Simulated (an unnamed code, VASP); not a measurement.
# Cross-check of AlZn2PS2 between VASP and the unnamed code

One calculation is typed for both programs; each brings its own data sets and cutoff. How far apart do they land? The cell is generated by rule, not measured, and may not be a known phase. The cell is taken from a series of runs on this material, whose earlier steps may have relaxed, scaled, displaced or heated it; both programs get it as it stands.

Main program and level: unnamed code; plane waves, with VASP 6.6.1 beside it; relaxation of cell and atoms at LDA.

The structure was built from a prototype and need not be the compound's stable phase.

## 1. Starting point

The structure is orthorhombic, space group Imm2 (No. 44). The conventional cell has a = 3.792 Å, b = 3.804 Å, c = 15.850 Å, α = 90.00°, β = 90.00°, γ = 90.00°. Al has 2 P at 2.28 Å and 2 S at 2.36 Å nearest. Nearest to P lie 2 Al at 2.28 Å and 2 Zn at 2.29 Å. Nearest to S lie 4 Zn at 2.27 to 2.35 Å. Nearest to S lie 2 Zn at 2.34 Å and 2 Al at 2.36 Å. Nearest to Zn lie 2 P at 2.29 Å and 2 S at 2.35 Å. Nearest to Zn lie 4 S at 2.27 to 2.34 Å. Farther neighbours and most contacts between anions are not listed.

## 2. The unnamed code: relaxation of cell and atoms, LDA

The unnamed code runs on its default PAW (the set named soft_2) files.

The relaxed volume is the usual yardstick between codes: its relative difference is about their pressure difference at one cell divided by the bulk modulus.

The input, input.yaml:

```yaml
crystal:
  lattice:
    - [2.6812232783, 2.6812232783, 0.0]
    - [-2.6899220139, 2.6899220139, 0.0]
    - [2.6855726461, -0.0043493678, 7.9252236412]
  atoms:
    - { symbol: Al, position: [-0.0038154087, 0.0038154087, 0.0076308174] }
    - { symbol: P, position: [0.4158642377, 0.0841357623, 0.1682715247] }
    - { symbol: S, position: [0.7482974236, 0.7517025764, 0.5034051528] }
    - { symbol: S, position: [0.0838418846, 0.4161581154, 0.8323162307] }
    - { symbol: Zn, position: [0.3356025034, 0.6643974966, 0.3287949931] }
    - { symbol: Zn, position: [0.6702093594, 0.3297906406, 0.6595812812] }
kpoints:
  mp_grid: { grid: [6, 6, 6] }
hamiltonian:
  xc: lda
scf:
  occupations: { method: gaussian, width: 0.02 }
output:
  forces: true
  stress: true
  eigenvalues: true
relax:
  adjacent_minimum: "off"
  f_tol: 0.005
  max_steps: 80
  cell: { stress_tol: 0.05 }
```

On the command line:

```console
$ dft run input.yaml --threads 8 --pin off --max-ram 14336MiB --backend cpu --events-out ev --progress --plain --runs-dir out
```

Numbers of over 12 decimals in the logs are rounded to 6 here.

The program printed:

```text
Engine: dft, x86_64-unknown-linux-gnu
Pseudopotentials: kind: paw
Pseudopotential: Al, paw, valence charge 3, recommended cutoff 420 eV (normal), Al.paw
Pseudopotential: P, paw, valence charge 5, recommended cutoff 420 eV (normal), P.paw
Pseudopotential: S, paw, valence charge 6, recommended cutoff 420 eV (normal), S.paw
Pseudopotential: Zn, paw, valence charge 12, recommended cutoff 420 eV (normal), Zn.paw
Functional definition: SPW92
  exchange = slater_x
  correlation = pw_c
Crystal: 6 atoms, lattice volume = 114.318 Å³
Basis set: ecut = 420 eV, 2223 PW (Γ)
Bands: 28, of which v1, the nominal top of the filled ones, is band 22 counted from 1 (21 counted from 0)
Symmetry: 4 space group operations
Space group: Imm2 (ITA 44), of the structure as read, at distance tolerance 4.9e-5 Å
k-points: 46 of 216 (time reversal used)
Non-local potential: Al, projectors of the file, l = 0: 2, l = 1: 2, l = 2: 1
Non-local potential: P, projectors of the file, l = 0: 2, l = 1: 2, l = 2: 2
Non-local potential: S, projectors of the file, l = 0: 2, l = 1: 2, l = 2: 2
Non-local potential: Zn, projectors of the file, l = 0: 2, l = 1: 2, l = 2: 3, l = 3: 1
PAW form: soft (Blöchl's): semilocal exchange-correlation on the pseudo side does not see the compensation charge
PAW frozen core: Al, regenerated for the run's functional, and the local potential with it (the file was generated under x = pbe(κ = 0.804, μ = 0.219515), c = pbe(β = 0.066725))
PAW frozen core: P, regenerated for the run's functional, and the local potential with it (the file was generated under x = pbe(κ = 0.804, μ = 0.219515), c = pbe(β = 0.066725))
PAW frozen core: S, regenerated for the run's functional, and the local potential with it (the file was generated under x = pbe(κ = 0.804, μ = 0.219515), c = pbe(β = 0.066725))
PAW frozen core: Zn, regenerated for the run's functional, and the local potential with it (the file was generated under x = pbe(κ = 0.804, μ = 0.219515), c = pbe(β = 0.066725))
PAW one-centre angular grid: Al, 110 points (default); XC on 64 Gauss nodes
PAW one-centre angular grid: P, 110 points (default); XC on 64 Gauss nodes
PAW one-centre angular grid: S, 110 points (default); XC on 64 Gauss nodes
PAW one-centre angular grid: Zn, 590 points (default); XC on 64 Gauss nodes
Initial density: superposition of atomic densities (neutral atoms: chi_scale 0, normalization atom), corrected by the library's trained network
Initial wavefunctions: pseudopotential atomic-orbital guess
Functional: x = slater, c = lda
SCF iter   1: F=—  HF=-9474.755265 eV  |F-HF|=—  |Δ(HF+E_count)|=         —  Δρ=6.19e-3  dr2=4.29e-2  ethr=1.77e-3  ⟨swp⟩=7.8  Hψ=7021  notcnv=0
preconditioner: auto → Resta (q_TF=auto, 2.327 Å⁻¹)  ε∞=6.1  [insulator: Δε(μ)=1.467 eV  Ē_g=10.192 eV  σ=0.020 eV  W_gap=1.00  n_scr=20 (ndim 8)  ℏωp=23.0 eV  f_vac=0.001  D(μ)=0.00/eV (n_scr^D=0)  ε∞_Penn≈6.1]
SCF iter   2: F=—  HF=-9474.743796 eV  |F-HF|=—  |Δ(HF+E_count)|=   1.15e-2  Δρ=2.94e-3  dr2=1.19e-2  ethr=9.76e-5  ⟨swp⟩=2.7  Hψ=2630  notcnv=0  defer=72
SCF iter   3: F=—  HF=-9474.741563 eV  |F-HF|=—  |Δ(HF+E_count)|=   2.23e-3  Δρ=2.11e-3  dr2=2.67e-3  ethr=2.70e-5  ⟨swp⟩=2.9  Hψ=2383  notcnv=0  defer=72
SCF iter   4: F=—  HF=-9474.740081 eV  |F-HF|=—  |Δ(HF+E_count)|=   1.48e-3  Δρ=3.67e-4  dr2=1.43e-4  ethr=6.07e-6  ⟨swp⟩=2.0  Hψ=2293  notcnv=0  defer=72
SCF iter   5: F=—  HF=-9474.740065 eV  |F-HF|=—  |Δ(HF+E_count)|=   1.58e-5  Δρ=8.67e-5  dr2=1.18e-5  ethr=3.26e-7  ⟨swp⟩=3.0  Hψ=2396  notcnv=0  defer=72
SCF iter   6: F=—  HF=-9474.740066 eV  |F-HF|=—  |Δ(HF+E_count)|=   8.98e-7  Δρ=7.86e-5  dr2=4.51e-6  ethr=2.68e-8  ⟨swp⟩=2.0  Hψ=2095  notcnv=0  defer=72
SCF iter   7: F=—  HF=-9474.740064 eV  |F-HF|=—  |Δ(HF+E_count)|=   1.69e-6  Δρ=2.53e-5  dr2=6.65e-7  ethr=1.02e-8  ⟨swp⟩=2.0  Hψ=2084  notcnv=0  defer=72
SCF iter   8: F=-9474.740064 eV  HF=-9474.740064 eV  |F-HF|=6.39e-9  |Δ(HF+E_count)|=   8.74e-8  Δρ=5.92e-6  dr2=4.85e-8  ethr=2.27e-10  ⟨swp⟩=8.7  Hψ=7081  notcnv=0
SCF 1 converged in 8 iterations: F = -9474.740064 eV  dr2 = 4.85e-8
  greatest PAW one-centre occupation: 0.984 electrons in one spin orbital (limit 2), on the Zn atom at site 5 (counted from 0), in its partial waves of l = 2
relax step   1: F+E_penalty+E_count = -9474.74006402 eV  Δ(F+E_penalty+E_count) = +0.000e0 eV  max|allowed force component| = 3.752e-2 eV/Å  Δτ_max = 0.0000 Å  P = +0.026 GPa  Ω = 114.318 Å³  (8 SCF iters, dr2 threshold 1.00e-7 eV, accepted)
[...]
relax step   2: F+E_penalty+E_count = -9474.74014507 eV  Δ(F+E_penalty+E_count) = -8.105e-5 eV  max|allowed force component| = 1.554e-2 eV/Å  Δτ_max = 0.0014 Å  P = +0.009 GPa  Ω = 114.337 Å³  energy of the carried Pulay correction = -6.336e-6 eV  (4 SCF iters, dr2 threshold 8.80e-8 eV, accepted)
[...]
relax step   3: F+E_penalty+E_count = -9474.74017924 eV  Δ(F+E_penalty+E_count) = -3.417e-5 eV  max|allowed force component| = 2.800e-3 eV/Å  Δτ_max = 0.0015 Å  P = -0.007 GPa  Ω = 114.368 Å³  energy of the carried Pulay correction = -1.640e-5 eV  (5 SCF iters, dr2 threshold 1.51e-8 eV, accepted)
[...]
relax step   4: F+E_penalty+E_count = -9474.74019958 eV  Δ(F+E_penalty+E_count) = -2.034e-5 eV  max|allowed force component| = 2.803e-3 eV/Å  Δτ_max = 0.0000 Å  P = -0.007 GPa  Ω = 114.368 Å³  stress off target by 2.00e-2 GPa  SCF on the basis re-selected at this cell (its energy is not comparable with the rows above)  (5 SCF iters)
basis re-selected at this cell: Δ(F+E_penalty+E_count) = -2.034e-5 eV, ΔP = -0.000 GPa vs the last step (what re-selecting the basis moved, of the pressure what is left beyond the Pulay correction that the steps carried, after the strain that the cell walked since its last selection, with what the two solves' SCF thresholds leave and, on support functions, any second-order correction that the steps lacked; it is no m [...]
SCF converged after 5 iterations
Free energy (F): -9474.740200 eV
Harris-Foulkes:  -9474.740200 eV  (|F-HF|=2.73e-11)
Internal energy: -9474.740200 eV  (E = F + TS)
E sigma→0 (E₀):  -9474.740200 eV
Fermi energy:    7.196610 eV
--- Per-component energies (eV) ---
  E_band       = 11.185808
  E_kinetic    = 575.141136
  E_local      = -4667.569998  (includes V_loc(G=0)·N_el)
  E_nonlocal   = 1336.971416
  E_hartree    = 1978.970240
  E_xc         = -566.462872
  E_vxc        = -375.708723  (∫ρ·V_xc dr)
  E_paw        = -5631.436854  (= ΣΔE_a)
  E_vpaw       = -815.587622  (= ΣTr[D̂ρ^β])
  E_aug_tail   = -0.000729  (compensation charges beyond the density's cutoff)
  E_ewald      = -2503.946284
  E_core_change = 3.593746  (= ΣΔE_core)
  E_smearing   = -0.000000  (= −TS)
  E_closure    = 0.000000  (closes the sum)
  Σ components = -9474.740200   (vs F -9474.740200, Δ=0.00e0)
--- Forces (eV/Å), atoms counted from 1 ---
  atom   1  Al    -0.00000000    -0.00000000    -0.00179958
  atom   2  P      0.00000000     0.00000000     0.00185645
  atom   3  S      0.00000000    -0.00000000    -0.00175510
  atom   4  S      0.00000000     0.00000000    -0.00177422
  atom   5  Zn    -0.00000000    -0.00000000     0.00066218
  atom   6  Zn    -0.00000000    -0.00000000     0.00280108
  max |Σ_I F_I| component: 9.19e-6 eV/Å
--- Stress (GPa, compression-positive) ---
       -0.007605      -0.012358       0.000000
       -0.012358      -0.007605      -0.000000
        0.000000      -0.000000      -0.005449
  P = ⅓ Tr σ = -0.0069 GPa (-0.069 kbar)
--- Band table (eV; the first three rows and the last of 46) ---
  k-point 0: bands = [... 18 lower, 4.2165, 5.8754, 5.8928, 6.4129, 7.9294, 8.6791, 9.0233, 9.6496, ... 2 higher]
  k-point 1: bands = [... 18 lower, 4.3324, 5.5670, 5.7969, 6.3477, 8.0567, 8.7601, 9.0864, 9.6519, ... 2 higher]
  k-point 2: bands = [... 18 lower, 4.6209, 4.9422, 5.5591, 6.2123, 8.0846, 8.9118, 9.3604, 9.9252, ... 2 higher]
  k-point 45: bands = [... 18 lower, 3.0212, 3.0444, 3.8730, 4.1294, 8.3785, 9.0959, 9.3707, 9.9530, ... 2 higher]
--- Relaxed structure (3 steps of the walk, 3 accepted, 1 SCFs on fresh bases) ---
  F+E_penalty+E_count = -9474.74019958 eV   max|allowed force component| = 2.803e-3 eV/Å   (the final SCF, on the basis selected at the relaxed cell)
  cell:  # Å, volume = 114.3676 Å³
    - [2.682033, 2.682033, 0]
    - [-2.690518, 2.690518, 0]
    - [2.686275, -0.00424241, 7.924522]
  atoms:
    - { symbol: Al, position: [-0.00371657, 0.00371657, 0.00743313] }
    - { symbol: P, position: [0.415807, 0.084193, 0.168387] }
    - { symbol: S, position: [0.748194, 0.751806, 0.503612] }
    - { symbol: S, position: [0.083677, 0.416323, 0.832646] }
    - { symbol: Zn, position: [0.335743, 0.664257, 0.328515] }
    - { symbol: Zn, position: [0.670296, 0.329704, 0.659408] }
```

Elapsed: 6.4 s, on 8 threads of Intel Xeon Platinum 8488C (Sapphire Rapids), shared host; peak memory 0.6 GiB.

## 3. VASP: relaxation of cell and atoms, LDA

The same cell, functional (in two slightly different forms), mesh and smearing now go to VASP, with its own data sets and cutoff.

Lines of VASP's logs that name or quote its potential files are left out.

The input, INCAR:

```
SYSTEM = AlZn2PS2
PREC = Accurate
ENCUT = 500
EDIFF = 1E-07
NELM = 120
ISMEAR = 0
SIGMA = 0.02
LREAL = .FALSE.
ALGO = Normal
GGA = PW92
NBANDS = 28
LORBIT = 11
LWAVE = .FALSE.
LCHARG = .FALSE.
ISIF = 3
IBRION = 2
NSW = 80
EDIFFG = -0.005
LASPH = .TRUE.
GGA_COMPAT = .FALSE.
NELMIN = 4
EFERMI = MIDGAP
KPAR = 2
```

The input, POSCAR:

```
AlZn2PS2
1.0
    2.6812230000      2.6812230000      0.0000000000
   -2.6899220000      2.6899220000      0.0000000000
    2.6855730000     -0.0043490000      7.9252240000
Al P S Zn
1 1 2 2
Direct
    0.9961845859      0.0038154127      0.0076308253
    0.4158642694      0.0841357292      0.1682714583
    0.7482974599      0.7517025387      0.5034050773
    0.0838419190      0.4161580796      0.8323161591
    0.3356025002      0.6643974985      0.3287949968
    0.6702093832      0.3297906154      0.6595812308
```

The input, KPOINTS:

```
Automatic mesh
0
Gamma
6 6 6
0 0 0
```

Potentials, in the order of the species: Al, P, S and Zn (LDA family, release 64).

On the command line:

```console
$ mpirun -np 2 vasp_std
```

The program printed:

```text
[banner, memory and clock lines left out]
running    2 mpi-ranks, on    1 nodes
 distrk:  each k-point on    1 cores,    2 groups
 distr:  one band on    1 cores,    1 groups

 POSCAR found type information on POSCAR AlP S Zn
 POSCAR found :  4 types and       6 ions
|                                                                             |
|               ----> ADVICE to this user running VASP <----                  |
|                                                                             |
|     You enforced a specific xc type in the INCAR file but a different       |
|     [... a line on the potential file left out ...]
|     I HOPE YOU KNOW WHAT YOU ARE DOING!                                     |
|                                                                             |

 LDA part: xc-table for (Slater(with rela. corr.)+PW92), standard interpolation
 POSCAR, INCAR and KPOINTS ok, starting setup
 FFT: planning ... GRIDC
 FFT: planning ... GRID_SOFT
 FFT: planning ... GRID
 WAVECAR not read
 entering main loop
       N       E                     dE             d eps       ncg     rms          rms(c)
DAV:   1     0.286537524321E+03    0.28654E+03   -0.19442E+04  2576   0.164E+03
DAV:   2     0.242158162663E+01   -0.28412E+03   -0.27444E+03  2704   0.355E+02
DAV:   3    -0.281922194749E+02   -0.30614E+02   -0.30214E+02  2968   0.117E+02
DAV:   4    -0.292720687183E+02   -0.10798E+01   -0.10773E+01  3208   0.220E+01
DAV:   5    -0.292896258425E+02   -0.17557E-01   -0.17553E-01  3224   0.290E+00    0.115E+01
DAV:   6    -0.277193771696E+02    0.15702E+01   -0.33231E+00  3616   0.534E+01    0.854E+00
DAV:   7    -0.276737975381E+02    0.45580E-01   -0.37904E+00  2904   0.117E+01    0.375E+00
DAV:   8    -0.276432818512E+02    0.30516E-01   -0.33085E-01  3284   0.651E+00    0.158E+00
DAV:   9    -0.276374477300E+02    0.58341E-02   -0.55003E-02  3348   0.568E+00    0.245E-01
DAV:  10    -0.276369106575E+02    0.53707E-03   -0.99475E-03  3232   0.201E+00    0.161E-01
DAV:  11    -0.276369713108E+02   -0.60653E-04   -0.18302E-03  4016   0.569E-01    0.105E-01
DAV:  12    -0.276369942019E+02   -0.22891E-04   -0.56665E-04  3628   0.380E-01    0.415E-02
DAV:  13    -0.276369741321E+02    0.20070E-04   -0.12758E-04  3744   0.231E-01    0.195E-02
DAV:  14    -0.276369742327E+02   -0.10061E-06   -0.19637E-05  3276   0.672E-02    0.733E-03
DAV:  15    -0.276369744036E+02   -0.17086E-06   -0.22985E-06  3328   0.113E-02    0.529E-03
DAV:  16    -0.276369744757E+02   -0.72079E-07   -0.38429E-07  2760   0.116E-02
   1 F= -.27636974E+02 E0= -.27636974E+02  d E =-.276370E+02
[...]
2 F= -.27637205E+02 E0= -.27637205E+02  d E =-.230470E-03
[...]
3 F= -.27637217E+02 E0= -.27637217E+02  d E =-.242728E-03
[...]
4 F= -.27637261E+02 E0= -.27637261E+02  d E =-.441613E-04
[...]
5 F= -.27637274E+02 E0= -.27637274E+02  d E =-.567403E-04
[...]
6 F= -.27637275E+02 E0= -.27637275E+02  d E =-.574327E-04
 curvature:  -1.06 expect dE=-0.140E-04 dE for cont linesearch -0.145E-07
 trial: gam= 0.23034 g(F)=  0.847E-05 g(S)=  0.478E-05 ort =-0.986E-06 (trialstep = 0.114E+01)
 search vector abs. value=  0.165E-04
 bond charge predicted
       N       E                     dE             d eps       ncg     rms          rms(c)
DAV:   1    -0.276373125343E+02   -0.37836E-04   -0.35710E-03  3068   0.444E-01    0.415E-02
DAV:   2    -0.276372910647E+02    0.21470E-04   -0.13455E-04  3296   0.203E-01    0.187E-02
DAV:   3    -0.276372855207E+02    0.55441E-05   -0.11389E-05  3124   0.282E-02    0.946E-03
DAV:   4    -0.276372838379E+02    0.16828E-05   -0.27720E-06  3004   0.137E-02    0.268E-03
DAV:   5    -0.276372837971E+02    0.40745E-07   -0.59752E-07  2828   0.883E-03
   7 F= -.27637284E+02 E0= -.27637284E+02  d E =-.916026E-05
 trial-energy change:   -0.000009  1 .order   -0.000008   -0.000015   -0.000002
 step:   1.2773(harm=  1.3265)  dis= 0.00046  next Energy=   -27.637284 (dE=-0.928E-05)
 reached required accuracy - stopping structural energy minimisation
```

Hardware: 2 MPI ranks of AMD EPYC 7R43 (Zen 3), shared host.

[end of part 1 of 2]

[Lines on the potential files, build, host, timing and source positions are cut from VASP's logs without a mark.]

[Logs are printed without paths, hosts, clocks, repeated set-up lines and the standing remarks that a program may print on its own settings, such as how far it seeks lower states.]

[Hosts, paths, dates, database ids (printed as entryN), source tags and the programs' standing remarks are cut or masked in the printed files.]
